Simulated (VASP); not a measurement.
# Cs2As3 (Fmmm) in VASP: single point with r2SCAN

Aim: the single point of Cs2As3 with r2SCAN.

Everything below comes from runs of VASP 6.6.1. Logs are shortened: lines on timing, memory, paths and dates and some standing lists are left out, and cuts for length are marked.

**1. The cell of the first run**

The structure is orthorhombic, space group Fmmm (No. 69). The conventional cell has a = 6.919 Å, b = 10.861 Å, c = 12.366 Å, α = 90.00°, β = 90.00°, γ = 90.00°. Within 4.4 Å of Cs (site symmetry m2m) lie 10 As at 3.36 to 3.48 Å and 6 Cs at 3.50 to 3.55 Å. Within 4.4 Å of Cs (site symmetry 222) lie 8 As at 3.32 to 3.34 Å and 6 Cs at 3.46 to 3.55 Å. As (site symmetry m) has 4 As at 2.34 to 3.05 Å within 3.1 Å. Within 3.1 Å of As (site symmetry mm2) lie 4 As at 2.36 to 3.05 Å.

**2. Single point, r2SCAN**

File POSCAR:

```
Cs2As3
1.0
   -5.4307349507      0.0000000000      3.4595257927
    5.4307349507      0.0000000000      3.4595257927
    0.0000000000      6.1828542297      3.4595257927
Cs As
4 6
Direct
    0.7735570006      0.2264429994      0.0000000000
    0.2264429994      0.7735570006      0.0000000000
    0.7500000000      0.2500000000      0.5000000000
    0.2500000000      0.7500000000      0.5000000000
    0.2055239869      0.2055239869      0.1894877529
    0.3950117398      0.3950117398      0.8105122471
    0.7944760131      0.7944760131      0.8105122471
    0.6049882602      0.6049882602      0.1894877529
    0.8149632552      0.8149632552      0.3700734895
    0.1850367448      0.1850367448      0.6299265105
```

File INCAR.step1:

```
ALGO = Normal ; EDIFF = 1E-4
ENCUT = 520 ; GGA = PE
ISMEAR = -1 ; LASPH = T
LCHARG = F ; LREAL = F
LWAVE = T ; NBANDS = 44
NELM = 80 ; PREC = Accurate
SIGMA = 0.1
```

File INCAR.step2:

```
ALGO = Normal ; EDIFF = 1E-6
ENCUT = 520 ; ISIF = 2
ISMEAR = -1 ; ISTART = 1
LASPH = T ; LCHARG = F
LMIXTAU = T ; LREAL = F
LWAVE = F ; METAGGA = R2SCAN
NBANDS = 44 ; NELM = 80
PREC = Accurate ; SIGMA = 0.1
```

File KPOINTS:

```
k-points
0
Gamma
  4 4 4
```

Potentials or basis: VASP PAW PBE potentials, release 64 (Cs_sv, As).

On the command line:

```bash
cat potpaw_PBE.64/Cs_sv/POTCAR potpaw_PBE.64/As/POTCAR > POTCAR
cp INCAR.step1 INCAR
mpirun -np 1 vasp_std > vasp.out
cp INCAR.step2 INCAR
mpirun -np 1 vasp_std > vasp.out
```

OUTCAR:

```text
EDIFF = 1E-6
   ENCUT = 520
   ISIF = 2
   ISMEAR = -1
   ISTART = 1
   LASPH = T
   LREAL = F
   METAGGA = R2SCAN
   NELM = 80
   PREC = Accurate

 ion  position               nearest neighbor table
   1  0.774  0.226  0.000-
   2  0.226  0.774  0.000-
   3  0.750  0.250  0.500-
   4  0.250  0.750  0.500-
   5  0.206  0.206  0.189-   6 2.34   9 2.36   8 2.76
   6  0.395  0.395  0.811-   5 2.34  10 2.36   7 2.76
   7  0.794  0.794  0.811-   8 2.34  10 2.36   6 2.76
   8  0.605  0.605  0.189-   7 2.34   9 2.36   5 2.76
   9  0.815  0.815  0.370-   8 2.36   5 2.36
  10  0.185  0.185  0.630-   6 2.36   7 2.36

  LATTYP: Found a face centered orthorhombic cell.
 ALAT       =     6.9190515854
 B/A-ratio  =     1.5697917218
 C/A-ratio  =     1.7871970322

  Lattice vectors:

 A1 = (   5.4307349507,   6.1828542297,   0.0000000000)
 A2 = (   0.0000000000,   6.1828542297,   3.4595257927)
 A3 = (   5.4307349507,   0.0000000000,   3.4595257927)

Analysis of symmetry for initial positions (statically):
=====================================================================
 Subroutine PRICEL returns:
 Original cell was already a primitive cell.

 Routine SETGRP: Setting up the symmetry group for a
 face centered orthorhombic supercell.

 Subroutine GETGRP returns: Found  8 space group operations
 (whereof  8 operations were pure point group operations)
 out of a pool of  8 trial point group operations.

The static configuration has the point symmetry D_2h.

Analysis of symmetry for dynamics (positions and initial velocities):
=====================================================================
 Subroutine PRICEL returns:
 Original cell was already a primitive cell.

 Routine SETGRP: Setting up the symmetry group for a
 face centered orthorhombic supercell.

 Subroutine GETGRP returns: Found  8 space group operations
 (whereof  8 operations were pure point group operations)
 out of a pool of  8 trial point group operations.

The dynamic configuration has the point symmetry D_2h.

 Subroutine INISYM returns: Found  8 space group operations
 (whereof  8 operations are pure point group operations),
 and found     1 'primitive' translations

----------------------------------------------------------------------------------------

                                     Primitive cell

  volume of cell :     232.3241

  direct lattice vectors                    reciprocal lattice vectors
    -5.430734951  0.000000000  3.459525793    -0.092068570 -0.080868800  0.144528479
     5.430734951  0.000000000  3.459525793     0.092068570 -0.080868800  0.144528479
     0.000000000  6.182854230  3.459525793     0.000000000  0.161737599  0.000000000

  length of vectors
     6.439037258  6.439037258  7.084913912     0.189485792  0.189485792  0.161737599

  position of ions in fractional coordinates (direct lattice)
     0.773557001  0.226442999  0.000000000
     0.226442999  0.773557001  0.000000000
     0.750000000  0.250000000  0.500000000
     0.250000000  0.750000000  0.500000000
     0.205523987  0.205523987  0.189487753
     0.395011740  0.395011740  0.810512247
     0.794476013  0.794476013  0.810512247
     0.604988260  0.604988260  0.189487753
     0.814963255  0.814963255  0.370073490
     0.185036745  0.185036745  0.629926510

  ion indices of the primitive-cell ions
   primitive index   ion index
                 1           1
                 2           2
                 3           3
                 4           4
                 5           5
                 6           6
                 7           7
                 8           8
                 9           9
                10          10

----------------------------------------------------------------------------------------

 KPOINTS: k-points

Automatic generation of k-mesh.
 Grid dimensions read from file:
 generate k-points for:    4    4    4

 Generating k-lattice:

  Cartesian coordinates                     Fractional coordinates (reciprocal lattice)
    -0.023017142 -0.020217200  0.036132120     0.250000000  0.000000000  0.000000000
     0.023017142 -0.020217200  0.036132120     0.000000000  0.250000000  0.000000000
     0.000000000  0.040434400  0.000000000     0.000000000  0.000000000  0.250000000

  Length of vectors
     0.047371448  0.047371448  0.040434400

  Shift w.r.t. Gamma in fractional coordinates (k-lattice)
     0.000000000  0.000000000  0.000000000

 Subroutine IBZKPT returns following result:
 ===========================================

 Found     18 irreducible k-points:

 Following reciprocal coordinates:
            Coordinates               Weight
  0.000000  0.000000  0.000000      1.000000
  0.250000  0.000000  0.000000      8.000000
  0.500000  0.000000  0.000000      4.000000
  0.250000  0.250000  0.000000      4.000000
  0.500000  0.250000  0.000000      8.000000
 -0.250000  0.250000  0.000000      2.000000
[... 10 lines left out ...]
 -0.250000  0.250000  0.500000      2.000000
  0.500000  0.500000  0.500000      1.000000
   k-points           NKPTS =     18   k-points in BZ     NKDIM =     18   number of bands    NBANDS=     44
   number of dos      NEDOS =    301   number of ions     NIONS =     10
   total plane-waves  NPLWV = 124416
   dimension x,y,z NGX =    48 NGY =   48 NGZ =   54
   dimension x,y,z NGXF=    96 NGYF=   96 NGZF=  108
   ions per type =               4   6
   NGX,Y,Z   is equivalent  to a cutoff of  12.39, 12.39, 12.67 a.u.
   NGXF,Y,Z  is equivalent  to a cutoff of  24.79, 24.79, 25.34 a.u.
 SYSTEM =  unknown system
   PREC   = accura    normal or accurate (medium, high low for compatibility)
   ISTART =      1    job   : 0-new  1-cont  2-samecut
   ICHARG =      0    charge: 1-file 2-atom 10-const
   ISPIN  =      1    spin polarized calculation?
   LNONCOLLINEAR =      F non collinear calculations
   LSORBIT =      F    spin-orbit coupling
   LASPH  =      T    aspherical Exc in radial PAW
   ENCUT  =  520.0 eV  38.22 Ry    6.18 a.u.  11.97 11.97 13.17*2*pi/ulx,y,z
   NELM   =     80;   NELMIN=  2; NELMDL=  0     # of ELM steps
   EDIFF  = 0.1E-05   stopping-criterion for ELM
   LREAL  =      F    real-space projection
   EDIFFG = 0.1E-04   stopping-criterion for IOM
   NSW    =      0    number of steps for IOM
   IBRION =     -1    ionic relax: 0-MD 1-quasi-New 2-CG
   NFREE  =      0    steps in history (QN), initial steepest desc. (CG)
   ISIF   =      2    stress and relaxation
   ISYM   =      2    0-nonsym 1-usesym 2-fastsym
   POTIM  = 0.5000    time-step for ionic-motion
   TEBEG  =    0.0;   TEEND  =   0.0 temperature during run
   PSTRESS=    0.0 pullay stress
   NELECT =      66.0000    total number of electrons
   NUPDOWN=      -1.0000    fix difference up-down
   EMIN   =  10.00;   EMAX   =-10.00  energy-range for DOS
   EFERMI =   0.00;   METHOD = LEGACY
   ISMEAR =    -1;   SIGMA  =   0.10  broadening in eV -4-tet -1-fermi 0-gaus
   EFERMI_NEDOS =   21; number of points for ismear=-14 and -15
   IALGO  =     38    algorithm
   IMIX   =      4    mixing-type and parameters
     AMIX     =   0.40;   BMIX     =  1.00
     AMIX_MAG =   1.60;   BMIX_MAG =  1.00
  volume/ion in A,a.u.               =      23.23       156.78
  Fermi-wavevector in a.u.,A,eV,Ry     =   1.076196  2.033716 15.758241  1.158198
  Thomas-Fermi vector in A             =   2.212074
   LORBIT       =      0    0 simple, 1 ext, 2 COOP (PROOUT), +10 PAW based schemes
   METAGGA = R2SCAN    functional components
   LHFCALC =     F    Hartree Fock is set to
   AEXX    =    0.0000 exact exchange contribution
   IVDW    =     0    specifies the selected vdW correction
   LEPSILON=     F    determine dielectric tensor
   LRPA    =     F    only Hartree local field effects (RPA)
 non-spin polarized calculation
  energy-cutoff  :      520.00
  volume of cell :      232.32
 maximum number of plane-waves:      6292
   NGX = 23   NGY = 23   NGZ = 27

 number of electron      66.0000004 magnetization

 Free energy of the ion-electron system (eV)
  ---------------------------------------------------
  ext. energy  EPLUGINS =         0.00000000
  ---------------------------------------------------
  free energy    TOTEN  =      -187.51528459 eV

  energy without entropy =     -187.44233059  energy(sigma->0) =     -187.47880759

 E-fermi :   5.7966     XC(G=0): -10.8735

 val. band max:        5.7939199395   @ k =   0.5000   0.5000   0.2500
 cond. band min:       5.9215202931   @ k =   0.5000   0.5000   0.5000
 fundamental gap:      0.1276003535
 Fermi energy:         5.7965627597

 k-point     1 :       0.0000    0.0000    0.0000
  band No.  band energies     occupation
      1     -18.0469      2.00000
      2     -17.3527      2.00000
      3     -17.2833      2.00000
      4     -17.2637      2.00000
      5      -8.8339      2.00000
      6      -7.3906      2.00000
[... 36 lines left out ...]
     43       9.3434      0.00000
     44       9.8682      0.00000

 k-point     2 :       0.2500    0.0000    0.0000
  band No.  band energies     occupation
      1     -17.9434      2.00000
      2     -17.3984      2.00000
      3     -17.3436      2.00000
      4     -17.2871      2.00000
      5      -8.7283      2.00000
      6      -7.4946      2.00000
[... 36 lines left out ...]
     43      10.4077      0.00000
     44      10.6063      0.00000

 k-point     3 :       0.5000    0.0000    0.0000
  band No.  band energies     occupation
      1     -17.6849      2.00000
      2     -17.6770      2.00000
      3     -17.3195      2.00000
      4     -17.3166      2.00000
      5      -8.3144      2.00000
      6      -8.2992      2.00000
[... 694 lines left out ...]
     43      10.6485      0.00000
     44      10.7835      0.00000

 k-point    18 :       0.5000    0.5000    0.5000
  band No.  band energies     occupation
      1     -17.7104      2.00000
      2     -17.6921      2.00000
      3     -17.2992      2.00000
      4     -17.2781      2.00000
      5      -8.7550      2.00000
      6      -8.3218      2.00000
[... 36 lines left out ...]
     43      10.9885      0.00000
     44      11.0927      0.00000

------------------------ aborting loop because EDIFF is reached ----------------------------------------

  FORCE on cell =-STRESS in cart. coord.  units (eV):
  Direction    XX          YY          ZZ          XY          YZ          ZX
  --------------------------------------------------------------------------------------
  -------------------------------------------------------------------------------------
  Total       29.7443979     29.9435738     30.0066935      0.0000000      0.0000000     -0.0000000
  in kB      205.1264110    206.4999882    206.9352814      0.0000000      0.0000000     -0.0000000
  external PRESSURE =     206.1872269 kB  Pullay stress =       0.0000000 kB

 VOLUME and BASIS-vectors are now :
 -----------------------------------------------------------------------------
  energy-cutoff  :      520.00
  volume of cell :      232.32
      direct lattice vectors                 reciprocal lattice vectors
    -5.430734951  0.000000000  3.459525793    -0.092068570 -0.080868800  0.144528479
     5.430734951  0.000000000  3.459525793     0.092068570 -0.080868800  0.144528479
     0.000000000  6.182854230  3.459525793     0.000000000  0.161737599  0.000000000

 POSITION                                       TOTAL-FORCE (eV/Angst)
 -----------------------------------------------------------------------------------
     -2.97123      0.00000      3.45953        -0.004364      0.000000     -0.000000
      2.97123      0.00000      3.45953         0.004364      0.000000     -0.000000
     -2.71537      3.09143      5.18929         0.000000      0.000000     -0.000000
      2.71537      3.09143      5.18929         0.000000      0.000000     -0.000000
      0.00000      1.17158      2.07757         0.000000      0.018322      0.040699
      0.00000      5.01128      5.53709         0.000000     -0.018322      0.040699
      0.00000      5.01128      8.30101         0.000000     -0.018322     -0.040699
      0.00000      1.17158      4.84148         0.000000      0.018322     -0.040699
      0.00000      2.28811      6.91905         0.000000      0.042831     -0.000000
      0.00000      3.89474      3.45953         0.000000     -0.042831      0.000000
 -----------------------------------------------------------------------------------
    total drift:                               -0.000000      0.000000     -0.000000

  FREE ENERGIE OF THE ION-ELECTRON SYSTEM (eV)
  ---------------------------------------------------
  free  energy   TOTEN  =      -187.5152845877 eV

  energy  without entropy=     -187.4423305894  energy(sigma->0) =     -187.47880759
```

Run time: 12 min. Hardware: 1 thread of Intel Xeon Platinum 8259CL at 2.50GHz (Skylake/Cascade Lake), shared host; peak memory 0.45 GiB.

Results:

- Free energy: -187.5153 eV
- Pressure: 20.6 GPa
- Largest force: 0.045 eV/Å
- Band gap on the k mesh: zero (band 33 reaches 5.94 eV, above the bottom of band 34 at 5.19 eV)

Forces on the atoms (eV/Å):
```
Cs  -0.004  0.000  0.000
Cs   0.004  0.000  0.000
Cs   0.000  0.000  0.000
Cs   0.000  0.000  0.000
As   0.000  0.018  0.041
As   0.000 -0.018  0.041
As   0.000 -0.018 -0.041
As   0.000  0.018 -0.041
As   0.000  0.043  0.000
As   0.000 -0.043  0.000
```

Stress tensor (GPa, compression positive):
```
20.51  0.00  0.00
 0.00 20.65  0.00
 0.00  0.00 20.69
```

Levels at points of the mesh, in eV from the Fermi level:
```
           k point  band 30  band 31  band 32  band 33  band 34  band 35  band 36  band 37
(0.00, 0.00, 0.00)    -1.30    -1.00    -0.76    -0.65     0.17     0.79     1.87     2.01
(0.50, 0.00, 0.00)    -1.73    -1.48    -0.66    -0.54     0.72     1.47     1.85     3.14
(0.50, 0.50, 0.00)    -1.26    -1.16    -0.84    -0.67     0.46     1.12     1.33     1.88
(0.00, 0.00, 0.50)    -0.97    -0.85     0.00     0.13     0.71     1.11     1.19     3.45
(0.50, 0.50, 0.50)    -2.09    -1.22    -0.77    -0.35     0.12     1.41     1.60     2.57
```

Caveat: the PAW data sets were made with another functional, which shifts forces and pressure a little; spin-orbit coupling is left out, which moves the levels of the heavy elements.
